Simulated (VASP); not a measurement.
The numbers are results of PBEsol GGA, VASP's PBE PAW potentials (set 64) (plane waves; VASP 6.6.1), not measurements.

VASP input:

**KPOINTS**
```
Automatic mesh
0
Gamma
5 3 1
0 0 0
```

**INCAR**
```
# general
SYSTEM   =  Cu
PREC     =  Accurate
ENCUT    =  300   # plane-wave cut-off (eV)
LREAL    =  Auto   # projection in real space or not
LASPH    =  .True.   # aspherical one-centre terms

# electronic loop
EDIFF    =  1E-6
NELM     =  100
ALGO     =  Normal   # blocked Davidson
LMAXMIX  =  4

# smearing
ISMEAR   =  1
SIGMA    =  0.05

# functional
GGA      =  PS

# ions
ISIF     =  2

# output
LWAVE    =  .False.
LCHARG   =  .False.
```

### POSCAR
```
Cu
3.607480
  1.0000000000   0.0000000000   0.0000000000
  0.0000000000   1.4142138002   0.0000000000
  0.0000000000   0.0000000000   6.8894907248
Cu
16
Cartesian
  0.0000000000   0.8838836251   2.5682161260
  0.5000000000   0.5303301751   2.2176168325
  0.0000000000   0.1767767250   2.5682161260
  0.5000000000   1.2374370752   2.2176168325
  0.0000000000   0.1767767250   3.2694284919
  0.5000000000   1.2374370752   2.9188223090
  0.0000000000   0.8838836251   3.2694284919
  0.5000000000   0.5303301751   2.9188223090
  0.0000000000   0.8838836251   3.9706408579
  0.5000000000   0.5303301751   3.6200346749
  0.0000000000   0.1767767250   3.9706408579
  0.5000000000   1.2374370752   3.6200346749
  0.0000000000   0.1767767250   4.6718738924
  0.5000000000   1.2374370752   4.3212745989
  0.0000000000   0.8838836251   4.6718738924
  0.5000000000   0.5303301751   4.3212745989
```

POTCAR, in this order: Cu (PBE.64 set). Program: vasp_std.

Output

**OSZICAR**
```
       N       E                     dE             d eps       ncg     rms          rms(c)
DAV:   1     0.144008315064E+04    0.14401E+04   -0.55668E+04  1260   0.149E+03
DAV:   2     0.916893960564E+02   -0.13484E+04   -0.13040E+04  1260   0.388E+02
DAV:   3    -0.726657387412E+02   -0.16436E+03   -0.15035E+03  1322   0.185E+02
DAV:   4    -0.798196646628E+02   -0.71539E+01   -0.70228E+01  1359   0.514E+01
DAV:   5    -0.800253495886E+02   -0.20568E+00   -0.20527E+00  1560   0.712E+00    0.318E+01
DAV:   6    -0.706759430179E+02    0.93494E+01   -0.18566E+02  1368   0.132E+02    0.168E+01
DAV:   7    -0.640775468532E+02    0.65984E+01   -0.33128E+01  1456   0.708E+01    0.436E+00
DAV:   8    -0.641874266088E+02   -0.10988E+00   -0.57178E+00  1470   0.412E+01    0.192E+00
DAV:   9    -0.641896146608E+02   -0.21881E-02   -0.13476E+00  1552   0.137E+01    0.224E+00
DAV:  10    -0.641431430962E+02    0.46472E-01   -0.20323E-01  1408   0.115E+01    0.161E+00
DAV:  11    -0.640978324201E+02    0.45311E-01   -0.18166E-01  1512   0.752E+00    0.320E-01
DAV:  12    -0.641008518868E+02   -0.30195E-02   -0.51712E-02  1584   0.316E+00    0.251E-01
DAV:  13    -0.640998519200E+02    0.99997E-03   -0.11732E-02  1351   0.168E+00    0.135E-01
DAV:  14    -0.640994719795E+02    0.37994E-03   -0.30871E-03  1567   0.688E-01    0.360E-02
DAV:  15    -0.640995903191E+02   -0.11834E-03   -0.94441E-04  1463   0.321E-01    0.639E-02
DAV:  16    -0.640997403566E+02   -0.15004E-03   -0.96308E-04  1318   0.361E-01    0.475E-02
DAV:  17    -0.640999092161E+02   -0.16886E-03   -0.27506E-04  1365   0.213E-01    0.406E-02
DAV:  18    -0.641000387344E+02   -0.12952E-03   -0.20130E-04  1436   0.183E-01    0.103E-02
DAV:  19    -0.641001365473E+02   -0.97813E-04   -0.68859E-05  1322   0.734E-02    0.211E-02
DAV:  20    -0.641001560793E+02   -0.19532E-04   -0.58078E-05  1334   0.725E-02    0.702E-03
DAV:  21    -0.641001795411E+02   -0.23462E-04   -0.95202E-06  1343   0.320E-02    0.320E-03
DAV:  22    -0.641001912627E+02   -0.11722E-04   -0.25172E-06   863   0.149E-02    0.242E-03
DAV:  23    -0.641002131081E+02   -0.21845E-04   -0.12380E-06   790   0.222E-02    0.154E-03
DAV:  24    -0.641002211380E+02   -0.80299E-05   -0.66736E-07   815   0.106E-02    0.120E-03
DAV:  25    -0.641002269113E+02   -0.57732E-05   -0.37651E-07   763   0.568E-03    0.439E-04
DAV:  26    -0.641002276016E+02   -0.69031E-06   -0.11802E-07   758   0.319E-03
   1 F= -.64100228E+02 E0= -.64098257E+02  d E =-.591209E-02
```

### OUTCAR
```
------------------------ aborting loop because EDIFF is reached ----------------------------------------
  FORCE on cell =-STRESS in cart. coord.  units (eV):
  Direction    XX          YY          ZZ          XY          YZ          ZX
  --------------------------------------------------------------------------------------
  Total      -13.7254676    -12.1959347     -9.6141805     -0.0000000      0.0000000      0.0000000
  in kB      -48.0754928    -42.7180761    -33.6750981     -0.0000000      0.0000000      0.0000000
  external PRESSURE =     -41.4895556 kB  Pullay stress =       0.0000000 kB
  volume of cell :      457.42
      direct lattice vectors                 reciprocal lattice vectors
     3.607480000  0.000000000  0.000000000     0.277201814  0.000000000  0.000000000
     0.000000000  5.101748000  0.000000000     0.000000000  0.196011249  0.000000000
     0.000000000  0.000000000 24.853700000     0.000000000  0.000000000  0.040235458
 POSITION                                       TOTAL-FORCE (eV/Angst)
 -----------------------------------------------------------------------------------
      0.00000      3.18859      9.26479        -0.000000     -0.000000     -0.350405
      1.80374      1.91316      8.00001        -0.000000     -0.000000      0.582896
      0.00000      0.63772      9.26479        -0.000000      0.000000     -0.350405
      1.80374      4.46403      8.00001        -0.000000     -0.000000      0.582896
      0.00000      0.63772     11.79440         0.000000     -0.000000     -0.016113
      1.80374      4.46403     10.52959         0.000000     -0.000000      0.040495
      0.00000      3.18859     11.79440         0.000000     -0.000000     -0.016113
      1.80374      1.91316     10.52959         0.000000     -0.000000      0.040495
      0.00000      3.18859     14.32401        -0.000000     -0.000000     -0.040495
      1.80374      1.91316     13.05920         0.000000      0.000000      0.016113
      0.00000      0.63772     14.32401         0.000000     -0.000000     -0.040495
      1.80374      4.46403     13.05920        -0.000000      0.000000      0.016113
      0.00000      0.63772     16.85369        -0.000000     -0.000000     -0.582896
      1.80374      4.46403     15.58891         0.000000      0.000000      0.350405
      0.00000      3.18859     16.85369        -0.000000     -0.000000     -0.582896
      1.80374      1.91316     15.58891         0.000000     -0.000000      0.350405
 -----------------------------------------------------------------------------------
    total drift:                               -0.000000      0.000000      0.206620
  FREE ENERGIE OF THE ION-ELECTRON SYSTEM (eV)
  ---------------------------------------------------
  free  energy   TOTEN  =       -64.1002276016 eV

  energy  without entropy=      -64.0943155156  energy(sigma->0) =      -64.09825691
```
(Selected blocks of OUTCAR.)

File OUTCAR:
```
 val. band max:        0.4473279506   @ k =   0.0000   0.3333   0.0000

 cond. band min:       0.4545990237   @ k =   0.4000   0.3333   0.0000


 Fermi energy:         0.4505360426

 k-point     1 :       0.0000    0.0000    0.0000
  band No.  band energies     occupation
      1      -8.6573      2.00000
      2      -7.7025      2.00000
      3      -6.2568      2.00000
      4      -4.7216      2.00000
      5      -4.3805      2.00000
      6      -4.3803      2.00000
      7      -4.2999      2.00000
      8      -4.2257      2.00000
      9      -4.2228      2.00000
     10      -4.1065      2.00000
     11      -4.0985      2.00000
     12      -3.9397      2.00000
     13      -3.9054      2.00000
     14      -3.9051      2.00000
     15      -3.8855      2.00000
     16      -3.7646      2.00000
     17      -3.6405      2.00000
     18      -3.6397      2.00000
     19      -3.5071      2.00000
     20      -3.3804      2.00000
     21      -3.2813      2.00000
     22      -3.2811      2.00000
     23      -3.2777      2.00000
     24      -3.2733      2.00000
     25      -3.1188      2.00000
     26      -3.0121      2.00000
     27      -3.0098      2.00000
     28      -2.8334      2.00000
     29      -2.7585      2.00000
     30      -2.7569      2.00000
     31      -2.7543      2.00000
     32      -2.7290      2.00000
     33      -2.7196      2.00000
     34      -2.7166      2.00000
     35      -2.5300      2.00000
     36      -2.5214      2.00000
     37      -2.4999      2.00000
     38      -2.4955      2.00000
     39      -2.4859      2.00000
     40      -2.4821      2.00000
     41      -2.3418      2.00000
     42      -2.2882      2.00000
     43      -2.2655      2.00000
     44      -2.1411      2.00000
     45      -2.0436      2.00000
     46      -2.0249      2.00000
     47      -2.0207      2.00000
     48      -1.9372      2.00000
     49      -1.9311      2.00000
     50      -1.8577      2.00000
     51      -1.8310      2.00000
...
```

At this cut-off the stress carries a Pulay error, which pulls relaxed volumes low. The cell holds a wide vacuum, so values per volume refer to the whole cell.

The cell is a slab of ordinary fcc copper with vacuum, and its atoms were not relaxed, so forces remain on the surface layers.
